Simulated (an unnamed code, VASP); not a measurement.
# Na10Si9O23 in two plane-wave programs, part 3 of 3

One calculation is typed for both programs; each brings its own data sets. How far apart do they land? Of the first pair: The structure shown is frame 67 of the unnamed code's trajectory.

VASP 6.6.1 and the unnamed code.

So far. Step 6 (VASP: single point, PBE, pair 2): The run ends at a pressure of 0.64 GPa, with forces up to 3.8 eV/Å.

**9. VASP: single point, PBE, pair 3**

Level of this step: PBE; plane waves and PAW (Si, Na_pv, O) (VASP).

The same cell, functional, mesh and smearing now go to VASP, with its own data sets.

Contents of INCAR:

```
SYSTEM = Na10Si9O23
PREC = Accurate
ENCUT = 520
EDIFF = 1E-06
NELM = 120
ISMEAR = -1
SIGMA = 0.05
LREAL = Auto
ALGO = Normal
GGA = PE
NBANDS = 304
LORBIT = 11
LWAVE = .FALSE.
LCHARG = .FALSE.
ISIF = 2
LASPH = .TRUE.
GGA_COMPAT = .FALSE.
EFERMI = MIDGAP
NCORE = 2
```

Contents of POSCAR:

```
Na10Si9O23
1.0
   10.4685900000      0.0000000000      0.0000000000
    0.0000000000     10.4685900000      0.0000000000
    0.0000000000      0.0000000000     10.4685900000
Si Na O
18 20 46
Direct
    0.2350841899      0.2094169320      0.2743253867
    0.5133642640      0.4656118923      0.1645971425
    0.4864934055      0.3890208710      0.6984417195
    0.0052442593      0.6377554188      0.0379802820
    0.7555936377      0.5344272724      0.0036681158
    0.1457502873      0.1892900572      0.9872580739
    0.5407222940      0.1653708857      0.2395164965
    0.1171408948      0.5695418390      0.7661108134
    0.8742915713      0.3082172480      0.3660760427
    0.9100843571      0.0929351517      0.6047710341
    0.5026464882      0.7287036745      0.3150758603
    0.1106739303      0.0243394765      0.4476247518
    0.7987799694      0.0495768771      0.8610519659
    0.6465245081      0.6243629753      0.7280732171
    0.3300348949      0.4251575427      0.9308225845
    0.8641087291      0.2605795050      0.0531876786
    0.0981507538      0.4631378247      0.2908032505
    0.5403879606      0.8991277717      0.7939655675
    0.3550908002      0.1425215812      0.6790217212
    0.3055712374      0.8004707415      0.6071209208
    0.4477107232      0.9928557714      0.4355505374
    0.3289268182      0.7063128845      0.0012513624
    0.6473746703      0.1116673783      0.6054588058
    0.5847205784      0.2101333608      0.9163698263
    0.6247737279      0.8652932248      0.1039681562
    0.7634839076      0.6003769371      0.3146842125
    0.1533062237      0.3303692283      0.5528920323
    0.1843228171      0.7799522190      0.2822156565
    0.3580998014      0.0099736450      0.0701813711
    0.1020863364      0.8834236511      0.8577086312
    0.0205576873      0.9622785877      0.1440404104
    0.6808939886      0.8247242465      0.5122179778
    0.7981972739      0.9823768053      0.3326809055
    0.3467324635      0.5529684513      0.4733397716
    0.9668818819      0.5639441415      0.5166789415
    0.6043602816      0.3445831769      0.4644369490
    0.8995862862      0.7991907220      0.7004763774
    0.8694198550      0.3871868131      0.7950736441
    0.4048491726      0.7994963983      0.2274995964
    0.0639150067      0.4628034912      0.6744174717
    0.2045261110      0.0855607107      0.8956411513
    0.0383146154      0.5204807906      0.1417573904
    0.8720372084      0.1952698501      0.4803416697
    0.6239999847      0.7763700747      0.7542180943
    0.3958890357      0.4909066073      0.0516306398
    0.2255127004      0.9171149123      0.4678949123
    0.2487441002      0.5287436035      0.8492547707
    0.0119500334      0.9464980480      0.3529606184
    0.4724513999      0.5463008867      0.2875076777
    0.7706386438      0.3750266273      0.9922052540
    0.1416809714      0.5844531116      0.3778254760
    0.5173189513      0.5409515513      0.6933216412
    0.2275569107      0.3756093227      0.2555453982
    0.8706616650      0.9149083114      0.8841591848
    0.6067006158      0.1099383967      0.3833180973
    0.0048812686      0.5807085768      0.8923169214
    0.8479365416      0.6376694474      0.0721205052
    0.0556426415      0.0367862339      0.5998993179
    0.1594579595      0.1478422596      0.1455305824
    0.6252131376      0.5542580233      0.0950462288
    0.4699391227      0.7392686121      0.4653253208
    0.4401929964      0.8619212329      0.9163125120
    0.7343300292      0.5728851736      0.8489681992
    0.6432862496      0.7822161342      0.2921501367
    0.6131007137      0.2957800430      0.6819734081
    0.3792487814      0.1546913195      0.2668745266
    0.7830089821      0.4305259830      0.3865085938
    0.3735173505      0.3772809901      0.5960783639
    0.4331337840      0.3450799009      0.8440200638
    0.4740657529      0.9665389513      0.6584172272
    0.6421399635      0.0245601366      0.8179133962
    0.8181808629      0.9736077160      0.5781103281
    0.5659405899      0.0721587148      0.1150107130
    0.8727631897      0.2479512523      0.2120247330
    0.7810125337      0.1402672184      0.9976797257
    0.5614796262      0.3194508525      0.2018323385
    0.0713181049      0.7684129381      0.0539996313
    0.1700037923      0.1700897638      0.4032539244
    0.1409454377      0.7088824761      0.6941526987
    0.2259807672      0.3269685793      0.9848413206
    0.0032096013      0.2485435001      0.9845442414
    0.0156764187      0.3690181772      0.3768797899
    0.8561802497      0.1574233015      0.7425068706
    0.7419146227      0.6253277662      0.6131675804
```

Contents of KPOINTS:

```
Automatic mesh
0
Gamma
1 1 1
0 0 0
```

Potentials, in the order of the species: Si, Na_pv and O (PBE family, release 64).

Command:

```
mpirun -np 8 vasp_gam
```

Log:

```text
[... set-up lines as in an earlier step ...]
 entering main loop
       N       E                     dE             d eps       ncg     rms          rms(c)
DAV:   1     0.789512779690E+04    0.78951E+04   -0.24969E+05   608   0.192E+03
DAV:   2     0.863404223569E+03   -0.70317E+04   -0.67018E+04   664   0.542E+02
DAV:   3    -0.509751876977E+03   -0.13732E+04   -0.13167E+04   648   0.242E+02
DAV:   4    -0.628027710935E+03   -0.11828E+03   -0.11670E+03   760   0.742E+01
[...]
DAV:  18    -0.545408627633E+03    0.12695E-05   -0.22996E-05   688   0.151E-02    0.102E-02
DAV:  19    -0.545408630777E+03   -0.31440E-05   -0.14030E-05   624   0.127E-02    0.412E-03
DAV:  20    -0.545408631127E+03   -0.34971E-06   -0.43164E-06   656   0.707E-03
   1 F= -.54540863E+03 E0= -.54540863E+03  d E =-.503013E-08
```

Hardware: 8 MPI ranks of AMD EPYC 9R45 (Zen 5), shared host.

OUTCAR, selected parts (step 9):

```text
  Total       18.2037948     -7.5139573    -18.6427414      1.9145289     11.5880911     -9.1948291
  in kB       25.4218962    -10.4933638    -26.0348923      2.6736709     16.1829581    -12.8407287
  external PRESSURE =      -3.7021200 kB  Pullay stress =       0.0000000 kB

 POSITION                                       TOTAL-FORCE (eV/Angst)
 -----------------------------------------------------------------------------------
      2.46100      2.19230      2.87180         0.530300      2.959184     -3.684740
      5.37420      4.87430      1.72310        -0.779166      1.170389     -0.826409
      5.09290      4.07250      7.31170         1.028438     -1.281282     -0.456576
      0.05490      6.67640      0.39760        -0.897265     -2.366038      0.591046
      7.91000      5.59470      0.03840        -2.735967      1.098249     -1.078790
      1.52580      1.98160     10.33520         2.306750      2.193433      1.201407
      5.66060      1.73120      2.50740         0.635268     -2.937986      0.533302
      1.22630      5.96230      8.02010         0.114576      1.942224      0.643997
      9.15260      3.22660      3.83230        -1.344549      0.105839     -0.192098
      9.52730      0.97290      6.33110        -2.397865     -0.785995     -0.901513
      5.26200      7.62850      3.29840        -1.286636     -0.899523      1.974428
      1.15860      0.25480      4.68600         1.878612     -5.221346     -0.177697
      8.36210      0.51900      9.01400        -0.775728     -0.955828     -0.285776
[...]
-----------------------------------------------------------------------------------
    total drift:                               -0.006835      0.021957     -0.039184

  FREE ENERGIE OF THE ION-ELECTRON SYSTEM (eV)
  ---------------------------------------------------
  free  energy   TOTEN  =      -545.4086311269 eV

  energy  without entropy=     -545.4086311219  energy(sigma->0) =     -545.40863112

[... 2 parts as in an earlier step ...]

[... 1 further part left out ...]
[key lines of the parts left out:]
E-fermi :   3.4285
```

The run ends at a pressure of -0.37 GPa, with forces up to 5.6 eV/Å.

**10. Comparison**

What differs besides the data sets and the points named for the pairs above, as far as they apply: the data sets hold 528 valence electrons in the unnamed code (on its default PAW (the set named soft_2) files) and 488 in VASP. Total energies have different zeros and are not compared.

Forces on 10 of the 84 atoms, those with the largest forces and the largest differences (eV/Å; atoms numbered as in POSCAR):

```tsv
atom	unnamed code x, y, z	VASP x, y, z
Si1	0.522, 2.941, -3.661	0.530, 2.959, -3.685
Si5	-2.699, 1.107, -1.050	-2.736, 1.098, -1.079
Si6	2.340, 2.127, 1.150	2.307, 2.193, 1.201
Si12	1.862, -5.295, -0.202	1.879, -5.221, -0.178
Si17	2.881, 3.782, -2.712	2.869, 3.772, -2.765
Si18	-3.511, 1.842, -0.609	-3.487, 1.864, -0.617
O39	-1.740, 0.590, -2.303	-1.813, 0.632, -2.374
O54	0.285, 1.802, -0.105	0.342, 1.709, -0.081
O55	-0.666, 2.313, -2.998	-0.632, 2.325, -2.969
O84	1.829, 0.069, -1.673	1.913, 0.061, -1.772
```

The forces differ by 32 meV/Å r.m.s., which is 2.6 % of the r.m.s. force of 1.202 eV/Å (both taken over all components).

**11. Results**

| Quantity | Value |
| --- | --- |
| r.m.s. force difference (single point, PBE, pair 1) | 3.2 % of the r.m.s. force |
| r.m.s. force difference (single point, PBE, pair 2) | 3.2 % of the r.m.s. force |
| r.m.s. force difference (single point, PBE, pair 3) | 2.6 % of the r.m.s. force |

In words: The r.m.s. force difference is 3.2 % of the r.m.s. force (single point, PBE, pair 1), beyond the 3 % picked in this series as the mark of a large difference. The data sets hold unlike numbers of valence electrons (528 in the unnamed code and 488 in VASP), so part of the differences may come from the potentials. What causes the difference of the single point, PBE, pair 1 pair stays open here. What causes the difference of the single point, PBE, pair 2 pair stays open here. Such differences can come from data sets, numerical settings and the points named under the comparisons, not from the functional's error against experiment.

[Lines on the potential files, build, host, timing and source positions are cut from VASP's logs without a mark.]

[Logs are printed without paths, hosts, clocks, repeated set-up lines and the standing remarks that a program may print on its own settings, such as how far it seeks lower states.]

[Hosts, paths, dates, database ids (printed as entryN), source tags and the programs' standing remarks are cut or masked in the printed files.]

[VASP runs that did not converge can be left out without a line of their own.]
